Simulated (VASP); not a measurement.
# LuAs (Pm-3m) in VASP: a series of runs

The runs below take LuAs through single point, with PBEsol.

All numbers are computed with VASP 6.6.1; they aren't measurements. Logs are shortened: lines on timing, memory, paths and dates and some standing lists are left out, and cuts for length are marked.

### 1 The crystal as given

The structure is cubic, space group Pm-3m (No. 221). The conventional cell has a = 3.495 Å, b = 3.495 Å, c = 3.495 Å, α = 90.00°, β = 90.00°, γ = 90.00°. Lu (site symmetry m-3m) is surrounded by 8 As at 3.03 Å. Around As (site symmetry m-3m) lie 8 Lu at 3.03 Å.

The cell was built by a generator and needn't be a form met in nature.

### 2 Single point, PBEsol

INCAR

```
PREC = Accurate
ENCUT = 520
EDIFF = 1E-7
ISMEAR = -1
SIGMA = 0.02
LREAL = False
LASPH = True
NELM = 60
ALGO = Normal
ISIF = 2
LWAVE = False
LCHARG = False
GGA = PS
NBANDS = 22
```

KPOINTS

```
Automatic mesh
0
Gamma
  3 3 3
```

POSCAR

```
LuAs
1.0
    3.4948491057      0.0000000000      0.0000000000
    0.0000000000      3.4948491057      0.0000000000
    0.0000000000      0.0000000000      3.4948491057
Lu As
1 1
Direct
    0.0000000000      0.0000000000      0.0000000000
    0.5000000000      0.5000000000      0.5000000000
```

Potentials or basis: VASP PAW PBE potentials, release 64 (Lu, As).

The run is started by

```sh
cat potpaw_PBE.64/Lu/POTCAR potpaw_PBE.64/As/POTCAR > POTCAR
mpirun -np 1 vasp_std > vasp.out
```

OUTCAR:

```text
PREC = Accurate
   ENCUT = 520
   EDIFF = 1E-7
   ISMEAR = -1
   LREAL = False
   LASPH = True
   NELM = 60
   ISIF = 2
   GGA = PS

 ion  position               nearest neighbor table
   1  0.000  0.000  0.000-   2 3.03   2 3.03   2 3.03   2 3.03   2 3.03   2 3.03   2 3.03   2 3.03

   2  0.500  0.500  0.500-   1 3.03   1 3.03   1 3.03   1 3.03   1 3.03   1 3.03   1 3.03   1 3.03

  LATTYP: Found a simple cubic cell.
 ALAT       =     3.4948491057

  Lattice vectors:

 A1 = (   3.4948491057,   0.0000000000,   0.0000000000)
 A2 = (   0.0000000000,   3.4948491057,   0.0000000000)
 A3 = (   0.0000000000,   0.0000000000,   3.4948491057)

Analysis of symmetry for initial positions (statically):
=====================================================================
 Subroutine PRICEL returns:
 Original cell was already a primitive cell.

 Routine SETGRP: Setting up the symmetry group for a
 simple cubic supercell.

 Subroutine GETGRP returns: Found 48 space group operations
 (whereof 48 operations were pure point group operations)
 out of a pool of 48 trial point group operations.

The static configuration has the point symmetry O_h .

Analysis of symmetry for dynamics (positions and initial velocities):
=====================================================================
 Subroutine PRICEL returns:
 Original cell was already a primitive cell.

 Routine SETGRP: Setting up the symmetry group for a
 simple cubic supercell.

 Subroutine GETGRP returns: Found 48 space group operations
 (whereof 48 operations were pure point group operations)
 out of a pool of 48 trial point group operations.

The dynamic configuration has the point symmetry O_h .

 Subroutine INISYM returns: Found 48 space group operations
 (whereof 48 operations are pure point group operations),
 and found     1 'primitive' translations

----------------------------------------------------------------------------------------

                                     Primitive cell

  volume of cell :      42.6860

  direct lattice vectors                    reciprocal lattice vectors
     3.494849106  0.000000000  0.000000000     0.286135387  0.000000000  0.000000000
     0.000000000  3.494849106  0.000000000     0.000000000  0.286135387  0.000000000
     0.000000000  0.000000000  3.494849106     0.000000000  0.000000000  0.286135387

  length of vectors
     3.494849106  3.494849106  3.494849106     0.286135387  0.286135387  0.286135387
[... 56 lines left out ...]
   LSORBIT =      F    spin-orbit coupling
   LASPH  =      T    aspherical Exc in radial PAW
   ENCUT  =  520.0 eV  38.22 Ry    6.18 a.u.   6.50  6.50  6.50*2*pi/ulx,y,z
   NELM   =     60;   NELMIN=  2; NELMDL= -5     # of ELM steps
   EDIFF  = 0.1E-06   stopping-criterion for ELM
   LREAL  =      F    real-space projection
   EDIFFG = 0.1E-05   stopping-criterion for IOM
   NSW    =      0    number of steps for IOM
   IBRION =     -1    ionic relax: 0-MD 1-quasi-New 2-CG
   NFREE  =      0    steps in history (QN), initial steepest desc. (CG)
   ISIF   =      2    stress and relaxation
   ISYM   =      2    0-nonsym 1-usesym 2-fastsym
   POTIM  = 0.5000    time-step for ionic-motion
   TEBEG  =    0.0;   TEEND  =   0.0 temperature during run
   PSTRESS=    0.0 pullay stress
   NELECT =      30.0000    total number of electrons
   NUPDOWN=      -1.0000    fix difference up-down
   EMIN   =  10.00;   EMAX   =-10.00  energy-range for DOS
   EFERMI =   0.00;   METHOD = LEGACY
   ISMEAR =    -1;   SIGMA  =   0.02  broadening in eV -4-tet -1-fermi 0-gaus
   EFERMI_NEDOS =   21; number of points for ismear=-14 and -15
   IALGO  =     38    algorithm
   IMIX   =      4    mixing-type and parameters
     AMIX     =   0.40;   BMIX     =  1.00
     AMIX_MAG =   1.60;   BMIX_MAG =  1.00
  volume/ion in A,a.u.               =      21.34       144.03
  Fermi-wavevector in a.u.,A,eV,Ry     =   1.455527  2.750546 28.824728  2.118558
  Thomas-Fermi vector in A             =   2.572551
   LORBIT       =      0    0 simple, 1 ext, 2 COOP (PROOUT), +10 PAW based schemes
   GGA     = PS    functional components
   LHFCALC =     F    Hartree Fock is set to
   AEXX    =    0.0000 exact exchange contribution
   IVDW    =     0    specifies the selected vdW correction
   LEPSILON=     F    determine dielectric tensor
   LRPA    =     F    only Hartree local field effects (RPA)
 non-spin polarized calculation
  energy-cutoff  :      520.00
  volume of cell :       42.69
 maximum number of plane-waves:      1189
 NGX is ok and might be reduce to    28
   NGX = 13   NGY = 13   NGZ = 13

 number of electron      29.9999992 magnetization

 Free energy of the ion-electron system (eV)
  ---------------------------------------------------
  ext. energy  EPLUGINS =         0.00000000
  ---------------------------------------------------
  free energy    TOTEN  =       -11.53358495 eV

  energy without entropy =      -11.51666471  energy(sigma->0) =      -11.52512483

 E-fermi :   4.7047     XC(G=0): -11.3475

 val. band max:        4.6896782747   @ k =   0.3333   0.3333   0.0000
 cond. band min:       4.7588138330   @ k =   0.0000   0.0000   0.0000
 fundamental gap:      0.0691355582
 Fermi energy:         4.7047328189

 k-point     1 :       0.0000    0.0000    0.0000
  band No.  band energies     occupation
      1     -51.6755      2.00000
      2     -22.2627      2.00000
      3     -22.2627      2.00000
      4     -22.2627      2.00000
      5      -7.8006      2.00000
      6      -0.4536      2.00000
[... 89 lines left out ...]
     21      11.2366      0.00000
     22      14.0691      0.00000

------------------------ aborting loop because EDIFF is reached ----------------------------------------

  FORCE on cell =-STRESS in cart. coord.  units (eV):
  Direction    XX          YY          ZZ          XY          YZ          ZX
  --------------------------------------------------------------------------------------
  -------------------------------------------------------------------------------------
  Total       -1.1748094     -1.1748094     -1.1748094     -0.0000000     -0.0000000      0.0000000
  in kB      -44.0953419    -44.0953419    -44.0953419     -0.0000000     -0.0000000      0.0000000
  external PRESSURE =     -44.0953419 kB  Pullay stress =       0.0000000 kB

 VOLUME and BASIS-vectors are now :
 -----------------------------------------------------------------------------
  energy-cutoff  :      520.00
  volume of cell :       42.69
      direct lattice vectors                 reciprocal lattice vectors
     3.494849106  0.000000000  0.000000000     0.286135387  0.000000000  0.000000000
     0.000000000  3.494849106  0.000000000     0.000000000  0.286135387  0.000000000
     0.000000000  0.000000000  3.494849106     0.000000000  0.000000000  0.286135387

 POSITION                                       TOTAL-FORCE (eV/Angst)
 -----------------------------------------------------------------------------------
      0.00000      0.00000      0.00000         0.000000      0.000000      0.000000
      1.74742      1.74742      1.74742         0.000000      0.000000      0.000000
 -----------------------------------------------------------------------------------
    total drift:                               -0.000000     -0.000000     -0.000000

  FREE ENERGIE OF THE ION-ELECTRON SYSTEM (eV)
  ---------------------------------------------------
  free  energy   TOTEN  =       -11.5335849453 eV

  energy  without entropy=      -11.5166647149  energy(sigma->0) =      -11.52512483
```

OSZICAR:

```text
N       E                     dE             d eps       ncg     rms          rms(c)
DAV:   1     0.133838079378E+03    0.13384E+03   -0.11793E+04   244   0.429E+03
DAV:   2     0.524713306507E+00   -0.13331E+03   -0.12730E+03   206   0.489E+02
DAV:   3    -0.114879106093E+02   -0.12013E+02   -0.11540E+02   212   0.853E+01
DAV:   4    -0.119438781498E+02   -0.45597E+00   -0.45446E+00   224   0.146E+01
DAV:   5    -0.119551219196E+02   -0.11244E-01   -0.11242E-01   216   0.237E+00    0.619E+00
DAV:   6    -0.115706799307E+02    0.38444E+00   -0.64973E-01   244   0.365E+01    0.293E+00
DAV:   7    -0.115442810293E+02    0.26399E-01   -0.15008E-01   262   0.597E+00    0.160E+00
DAV:   8    -0.115358500137E+02    0.84310E-02   -0.29981E-02   238   0.208E+00    0.307E-01
DAV:   9    -0.115335745453E+02    0.22755E-02   -0.40913E-03   260   0.942E-01    0.934E-02
DAV:  10    -0.115335811618E+02   -0.66164E-05   -0.38898E-04   256   0.350E-01    0.600E-02
DAV:  11    -0.115336408240E+02   -0.59662E-04   -0.18442E-04   252   0.253E-01    0.639E-02
DAV:  12    -0.115335839399E+02    0.56884E-04   -0.50477E-05   248   0.140E-01    0.593E-03
DAV:  13    -0.115335849380E+02   -0.99804E-06   -0.59146E-06   222   0.245E-02    0.667E-04
DAV:  14    -0.115335849453E+02   -0.73378E-08   -0.14766E-07   170   0.337E-03
   1 F= -.11533585E+02 E0= -.11525125E+02  d E =-.169202E-01
```

It took 5 s on 1 thread of AMD EPYC 9R45 (Zen 5), shared host; peak memory 0.13 GiB.

What came out:

- Free energy: -11.5336 eV
- Pressure: -4.4 GPa
- Band gap on the k mesh: none (metal or under the smearing width)

Levels at points of the mesh, in eV from the Fermi level:
| k point | band 11 | band 12 | band 13 | band 14 | band 15 | band 16 | band 17 | band 18 | band 19 | band 20 |
| --- | --- | --- | --- | --- | --- | --- | --- | --- | --- | --- |
| (0.00, 0.00, 0.00) | -5.15 | -5.12 | -0.77 | -0.77 | 0.05 | 0.05 | 0.05 | 2.28 | 4.37 | 4.37 |

Caveat: the k mesh is coarse (spacing up to 0.60 Å⁻¹), so the values aren't converged; the PAW data sets were made with another functional, which shifts forces and pressure a little.

### 3 Single point, PBEsol

INCAR

```
SYSTEM = LuAs
PREC = Accurate
ENCUT = 520
EDIFF = 1E-6
ISMEAR = -1
SIGMA = 0.02
LREAL = .False.
LASPH = .True.
NELM = 60
ALGO = Normal
ISIF = 2
LWAVE = .False.
LCHARG = .False.
GGA = PS
NBANDS = 22
```

KPOINTS

```
regular mesh
0
Gamma
  6 6 6
  0 0 0
```

POSCAR is that of step 2.

Potentials or basis: VASP PAW PBE potentials, release 64 (Lu, As).

The run is started by

```sh
cat potpaw_PBE.64/Lu/POTCAR potpaw_PBE.64/As/POTCAR > POTCAR
mpirun -np 1 vasp_std > vasp.out
```

OUTCAR:

```text
SYSTEM = LuAs
   PREC = Accurate
   ENCUT = 520
   EDIFF = 1E-6
   ISMEAR = -1
   LREAL = .False.
   LASPH = .True.
   NELM = 60
   ISIF = 2
   GGA = PS

 ion  position               nearest neighbor table
   1  0.000  0.000  0.000-   2 3.03   2 3.03   2 3.03   2 3.03   2 3.03   2 3.03   2 3.03   2 3.03

   2  0.500  0.500  0.500-   1 3.03   1 3.03   1 3.03   1 3.03   1 3.03   1 3.03   1 3.03   1 3.03

  LATTYP: Found a simple cubic cell.
 ALAT       =     3.4948491057

  Lattice vectors:

 A1 = (   3.4948491057,   0.0000000000,   0.0000000000)
 A2 = (   0.0000000000,   3.4948491057,   0.0000000000)
 A3 = (   0.0000000000,   0.0000000000,   3.4948491057)

Analysis of symmetry for initial positions (statically):
=====================================================================
 Subroutine PRICEL returns:
 Original cell was already a primitive cell.

 Routine SETGRP: Setting up the symmetry group for a
 simple cubic supercell.

 Subroutine GETGRP returns: Found 48 space group operations
 (whereof 48 operations were pure point group operations)
 out of a pool of 48 trial point group operations.

The static configuration has the point symmetry O_h .

Analysis of symmetry for dynamics (positions and initial velocities):
=====================================================================
 Subroutine PRICEL returns:
 Original cell was already a primitive cell.

 Routine SETGRP: Setting up the symmetry group for a
 simple cubic supercell.

 Subroutine GETGRP returns: Found 48 space group operations
 (whereof 48 operations were pure point group operations)
 out of a pool of 48 trial point group operations.

The dynamic configuration has the point symmetry O_h .
[... 103 lines left out ...]
   TEBEG  =    0.0;   TEEND  =   0.0 temperature during run
   PSTRESS=    0.0 pullay stress
   NELECT =      30.0000    total number of electrons
   NUPDOWN=      -1.0000    fix difference up-down
   EMIN   =  10.00;   EMAX   =-10.00  energy-range for DOS
   EFERMI =   0.00;   METHOD = LEGACY
   ISMEAR =    -1;   SIGMA  =   0.02  broadening in eV -4-tet -1-fermi 0-gaus
   EFERMI_NEDOS =   21; number of points for ismear=-14 and -15
   IALGO  =     38    algorithm
   IMIX   =      4    mixing-type and parameters
     AMIX     =   0.40;   BMIX     =  1.00
     AMIX_MAG =   1.60;   BMIX_MAG =  1.00
  volume/ion in A,a.u.               =      21.34       144.03
  Fermi-wavevector in a.u.,A,eV,Ry     =   1.455527  2.750546 28.824728  2.118558
  Thomas-Fermi vector in A             =   2.572551
   LORBIT       =      0    0 simple, 1 ext, 2 COOP (PROOUT), +10 PAW based schemes
   GGA     = PS    functional components
   LHFCALC =     F    Hartree Fock is set to
   AEXX    =    0.0000 exact exchange contribution
   IVDW    =     0    specifies the selected vdW correction
   LEPSILON=     F    determine dielectric tensor
   LRPA    =     F    only Hartree local field effects (RPA)
 non-spin polarized calculation
  energy-cutoff  :      520.00
  volume of cell :       42.69
 maximum number of plane-waves:      1189
 NGX is ok and might be reduce to    28
   NGX = 13   NGY = 13   NGZ = 13

 number of electron      29.9999993 magnetization

 Free energy of the ion-electron system (eV)
  ---------------------------------------------------
  ext. energy  EPLUGINS =         0.00000000
  ---------------------------------------------------
  free energy    TOTEN  =       -11.96556610 eV

  energy without entropy =      -11.96382293  energy(sigma->0) =      -11.96469452

 E-fermi :   4.5645     XC(G=0): -11.3544

 val. band max:        4.5290490916   @ k =   0.1667   0.0000   0.0000
 cond. band min:       4.5674547194   @ k =   0.3333   0.0000   0.0000
 fundamental gap:      0.0384056279
 Fermi energy:         4.5645035579

 k-point     1 :       0.0000    0.0000    0.0000
  band No.  band energies     occupation
      1     -51.9513      2.00000
      2     -22.5223      2.00000
      3     -22.5223      2.00000
      4     -22.5223      2.00000
      5      -7.7026      2.00000
      6      -0.6712      2.00000
[... 489 lines left out ...]
     21      12.0241      0.00000
     22      12.5311      0.00000

------------------------ aborting loop because EDIFF is reached ----------------------------------------

  FORCE on cell =-STRESS in cart. coord.  units (eV):
  Direction    XX          YY          ZZ          XY          YZ          ZX
  --------------------------------------------------------------------------------------
  -------------------------------------------------------------------------------------
  Total       -0.5922824     -0.5922824     -0.5922824     -0.0000000     -0.0000000     -0.0000000
  in kB      -22.2307512    -22.2307512    -22.2307512     -0.0000000     -0.0000000     -0.0000000
  external PRESSURE =     -22.2307512 kB  Pullay stress =       0.0000000 kB

 VOLUME and BASIS-vectors are now :
 -----------------------------------------------------------------------------
  energy-cutoff  :      520.00
  volume of cell :       42.69
      direct lattice vectors                 reciprocal lattice vectors
     3.494849106  0.000000000  0.000000000     0.286135387  0.000000000  0.000000000
     0.000000000  3.494849106  0.000000000     0.000000000  0.286135387  0.000000000
     0.000000000  0.000000000  3.494849106     0.000000000  0.000000000  0.286135387

 POSITION                                       TOTAL-FORCE (eV/Angst)
 -----------------------------------------------------------------------------------
      0.00000      0.00000      0.00000         0.000000      0.000000      0.000000
      1.74742      1.74742      1.74742         0.000000      0.000000      0.000000
 -----------------------------------------------------------------------------------
    total drift:                               -0.000000     -0.000000     -0.000000

  FREE ENERGIE OF THE ION-ELECTRON SYSTEM (eV)
  ---------------------------------------------------
  free  energy   TOTEN  =       -11.9655661016 eV

  energy  without entropy=      -11.9638229333  energy(sigma->0) =      -11.96469452
```

OSZICAR:

```text
N       E                     dE             d eps       ncg     rms          rms(c)
DAV:   1     0.125838801262E+03    0.12584E+03   -0.12052E+04  1208   0.429E+03
DAV:   2    -0.178447823125E+01   -0.12762E+03   -0.12120E+03  1008   0.463E+02
DAV:   3    -0.120047099009E+02   -0.10220E+02   -0.10045E+02  1030   0.803E+01
DAV:   4    -0.123802393277E+02   -0.37553E+00   -0.37404E+00  1214   0.139E+01
DAV:   5    -0.123869280131E+02   -0.66887E-02   -0.66874E-02  1062   0.176E+00    0.595E+00
DAV:   6    -0.119985798730E+02    0.38835E+00   -0.63644E-01  1290   0.305E+01    0.281E+00
DAV:   7    -0.119724657116E+02    0.26114E-01   -0.18770E-01  1110   0.301E+00    0.103E+00
DAV:   8    -0.119657569203E+02    0.67088E-02   -0.28095E-02  1312   0.219E+00    0.131E-01
DAV:   9    -0.119654929668E+02    0.26395E-03   -0.20754E-03  1370   0.101E+00    0.866E-02
DAV:  10    -0.119655888662E+02   -0.95899E-04   -0.44905E-04  1274   0.247E-01    0.291E-02
DAV:  11    -0.119655664733E+02    0.22393E-04   -0.57676E-05  1368   0.952E-02    0.942E-03
DAV:  12    -0.119655677865E+02   -0.13133E-05   -0.13019E-05  1266   0.389E-02    0.743E-03
DAV:  13    -0.119655660851E+02    0.17015E-05   -0.34996E-06  1092   0.277E-02    0.552E-04
DAV:  14    -0.119655661016E+02   -0.16546E-07   -0.40969E-07   520   0.372E-03
   1 F= -.11965566E+02 E0= -.11964695E+02  d E =-.174317E-02
```

Wall time 12 s (1 thread of AMD EPYC 9R45 (Zen 5), shared host); peak memory 0.14 GiB.

Results:

| Item | Value |
| --- | --- |
| Free energy | -11.9656 eV |
| Pressure | -2.2 GPa |
| Band gap on the k mesh | none (metal or under the smearing width) |

Levels at points of the mesh, in eV from the Fermi level:
```
           k point  band 12  band 13  band 14  band 15  band 16  band 17  band 18  band 19
(0.00, 0.00, 0.00)    -5.19    -0.72    -0.72     0.29     0.29     0.29     2.42     4.35
(0.50, 0.00, 0.00)    -5.18    -5.18    -0.84    -0.84     0.33     4.79     5.52     5.65
(0.50, 0.50, 0.00)    -5.18    -3.44    -3.44    -1.29     1.67     2.31     2.31     3.08
(0.50, 0.50, 0.50)    -5.11    -4.36    -4.36    -4.36     3.49     3.49     3.49     6.43
```

Caveat: the PAW data sets were made with another functional, which shifts forces and pressure a little.

(Part 1 of 2 ends here.)
